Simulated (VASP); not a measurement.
# From one sheet to two: 1T-CdCl2 monolayer, part 2 of 2

Aim: relax 1T-CdCl2 monolayer, place its levels against the vacuum, then find how two sheets stack and bind.

VASP 6.6.1, plane waves and PAW; the level of theory is named at each step.

So far. Step 12 (A rigid stacking): Energy at zero smearing: -16.54953 eV. Step 13 (Relaxing the bilayer): The run ended after 3 ionic steps, 0.000 eV below its first step, once the forces on the free atoms met EDIFFG = -0.015.

## (14) Levels and bands of the bilayer

The same static run as for one sheet shows what the neighbour does to the levels.

Contents of INCAR:

```
SYSTEM = CdCl2
PREC = Normal
ENCUT = 360
EDIFF = 1E-06
NELM = 120
ISMEAR = 0
SIGMA = 0.03
LREAL = .FALSE.
ALGO = Fast
GGA = PE
IVDW = 12
NBANDS = 32
LORBIT = 11
LWAVE = .FALSE.
LCHARG = .FALSE.
KPAR = 4
IDIPOL = 3
LDIPOL = .TRUE.
DIPOL = 0.5 0.5 0.5
LVHAR = .TRUE.
LVACPOTAV = .TRUE.
NEDOS = 1500
```

Contents of POSCAR:

```
CdCl2
1.0
    3.8354012550      0.0000000000      0.0000000000
   -1.9177006275      3.3215549206      0.0000000000
    0.0000000000      0.0000000000     25.9688148200
Cd Cl
2 4
Direct
    0.0000000000      0.0000000000      0.3839387005
    0.6666666700      0.3333333300      0.6160612995
    0.3333333300      0.6666666700      0.3272967629
    0.6666666700      0.3333333300      0.4402976260
    0.0000000000      0.0000000000      0.5597023740
    0.3333333300      0.6666666700      0.6727032371
```

Contents of KPOINTS:

```
Automatic mesh
0
Gamma
9 9 1
0 0 0
```

Contents of KPOINTS_OPT:

```
Line mode
14
Line-mode
Reciprocal
  0.00000000   0.00000000   0.00000000 GAMMA
  0.50000000   0.00000000   0.00000000 M

  0.50000000   0.00000000   0.00000000 M
  0.33333333   0.33333333   0.00000000 K

  0.33333333   0.33333333   0.00000000 K
  0.00000000   0.00000000   0.00000000 GAMMA
```

Potentials, in the order of the species: Cd and Cl (PBE family, release 64).

On the command line:

```console
mpirun -np 4 vasp_std
```

The job ended after 58 s (4 MPI ranks of Intel Xeon Platinum 8259CL at 2.50GHz (Skylake/Cascade Lake), shared host; peak memory 1.1 GiB).

Numbers from this step:

| Item | Value |
| --- | --- |
| electronic cycles | 20 |
| Fermi energy | -4.426 eV |
| least gap on mesh and path | 3.751 eV |
| least direct gap on mesh and path | 3.752 eV |
| vacuum levels | 3.417, 3.417 eV |
| ionisation potentials of the upper and lower face | 7.969, 7.969 eV |
| electron affinities of the upper and lower face | 4.217, 4.217 eV |

The electronic bands at the labelled points (eV, zero at the valence-band top; v1 is the highest filled band, c1 the lowest empty one):

```tsv
point	v4	v3	v2	v1	c1	c2	c3	c4
Γ	-0.04	-0.04	0.00	0.00	3.75	4.23	6.30	6.33
0.54 of the way	-0.56	-0.19	-0.12	-0.04	4.90	4.95	7.06	7.42
M	-0.36	-0.15	-0.09	-0.06	4.65	4.89	6.88	7.26
0.46 of the way	-0.37	-0.36	-0.22	-0.11	4.95	5.13	7.43	7.77
K	-0.39	-0.34	-0.34	-0.27	5.30	5.30	8.25	8.42
0.54 of the way	-0.42	-0.36	-0.27	-0.10	4.97	5.02	7.74	7.77
Γ	-0.04	-0.04	0.00	0.00	3.75	4.23	6.30	6.33
```

Of the projections kept (Cd, Cl), the largest for each band there; the rest of the weight can lie on other orbitals:

```tsv
point	v4	v3	v2	v1	c1	c2	c3	c4
Γ	Cl 0.88	Cl 0.88	Cl 0.88	Cl 0.88	Cl 0.51	Cl 0.54	Cd 0.60	Cd 0.66
M	Cl 0.88	Cl 0.88	Cl 0.89	Cl 0.88	Cd 0.66	Cd 0.63	Cd 0.53	Cd 0.51
K	Cl 0.90	Cl 0.90	Cl 0.90	Cl 0.90	Cd 0.58	Cd 0.58	Cd 0.55	Cl 0.51
Γ	Cl 0.88	Cl 0.88	Cl 0.88	Cl 0.88	Cl 0.51	Cl 0.54	Cd 0.60	Cd 0.66
```

Zero at the Fermi level. Table of planar average of the electrostatic potential by height:

```tsv
height (Å)	planar average of the electrostatic potential (eV)
0	7.84
1	7.84
2	7.84
3	7.84
4	7.84
5	7.84
6	7.84
7	7.61
8	0.550
9	-2.47
10	-0.420
11	-3.34
12	1.79
13	7.42
14	1.20
15	-2.96
16	-0.416
17	-2.84
18	1.16
19	7.64
20	7.84
21	7.84
22	7.84
23	7.84
24	7.84
25	7.84
```

Density of states in the PAW spheres, an atom over height of the layer and energy from the Fermi level.

Ten even steps from '0' (0.00 states/eV) to '9' (2.64 states/eV), each cell a mean:
```
000000
000000
202202
929929
716617
303303
303303
405504
404404
303303
101101
202202
101101
111111
222222
122221
000000
000000
000000
000000
000000
000000
```
Columns: height of the layer (Å) from 8.5 to 17.5 (not evenly spaced); rows upwards: energy from the Fermi level (eV) from -4.9 to 0.5.

The map of layer states is cut here 0.5 eV above the Fermi level, so it leaves out the states above that, and it starts at -5 eV, leaving out a taller peak below that would set the scale.

The vacuum level lies 7.97 eV above the highest filled level at the upper face; both faces agree, as the slab has next to no dipole.

The program found no field-free point at its default tolerance, but its printed level agrees with the flat part of the planar average.

## (15) Putting the energies together

This step: monolayer and bilayer, PBE + D3(BJ); plane waves and PAW (VASP 6.6.1).

Derived from the runs above.

Numbers from this step:

* polarisability per area of the slab or monolayer: 0.3190 Å
* gap with spin orbit: 3.928 eV
* binding energy: -11.28 meV/Å²
* interlayer gap: 3.101 Å
* bilayer gap: 3.751 eV
* bilayer level below vacuum: 7.969 eV
* lattice a: 3.835 Å
* lattice b: 3.835 Å
* thickness: 2.934 Å
* monolayer gap: 3.952 eV
* ionisation potential at the upper face: 7.973 eV

VASP counts both for electrons: a positive EFIELD is a field along -c, and a positive dipole, in electrons times A, points along -c. Field, by row:

```tsv
EFIELD (eV/Å)	dipole along z of the monolayer (e Å)	energy change of the monolayer (eV)
-0.1	-0.02823	-0.001413
0	0	0
0.1	0.02823	-0.001413
```

Rigid sheets, 3.1 Å apart. Stackings, by row:

```tsv
stacking	energy above the lowest (meV/Å²)
same orientation, shift 0.67 0.33	0
turned by 180 degrees, shift 0.33 0.67	0.002495
same orientation, shift 0.00 0.00	0.04458
same orientation, shift 0.33 0.67	9.146
turned by 180 degrees, shift 0.00 0.00	9.205
```

The polarisability is the slope of the dipole against the field, as a volume for each unit of area.

## (16) Results

```json
{
 "lattice a": "3.84 Å",
 "monolayer gap": "3.95 eV",
 "gap with spin orbit": "3.93 eV",
 "binding energy": "-11.3 meV/Å²",
 "bilayer gap": "3.75 eV",
 "polarisability per area of the slab or monolayer": "0.319 Å"
}
```

In words: The monolayer relaxes to a = 3.835 Å and has a gap of 3.95 eV (3.93 eV with spin-orbit coupling). The ionisation potential is 7.97 eV at both faces. Of 5 rigid stackings the lowest has the upper sheet in the same orientation and shifted by (0.67, 0.33) in cell vectors, and the highest lies 9.2 meV/Å² above it. The relaxation met its force threshold with the sheets still at the typed distance, 3.10 Å, so that is no equilibrium value; there they bind by 11.3 meV/Å². The next stacking lies close, and only the lowest was relaxed, so the order could change. The second sheet narrows the gap, to 3.75 eV. All runs are without spin polarisation. The bilayer keeps the monolayer's lattice, and only high-symmetry stackings were tried. Semilocal gaps are too small. Levels against the vacuum, binding and the bilayer's gap are without spin-orbit coupling.

[Lines on the potential files, build, host, timing and source positions are cut from VASP's logs without a mark.]

[Logs are printed without paths, hosts, clocks, repeated set-up lines and the standing remarks that a program may print on its own settings, such as how far it seeks lower states.]

[Hosts, paths, dates, database ids (printed as entryN), source tags and the programs' standing remarks are cut or masked in the printed files.]

[Runs that stopped without an error message from VASP are left out.]

[In band tables of VASP the shares of atoms and orbitals are scaled to a sum of 1 inside the atoms' spheres.]
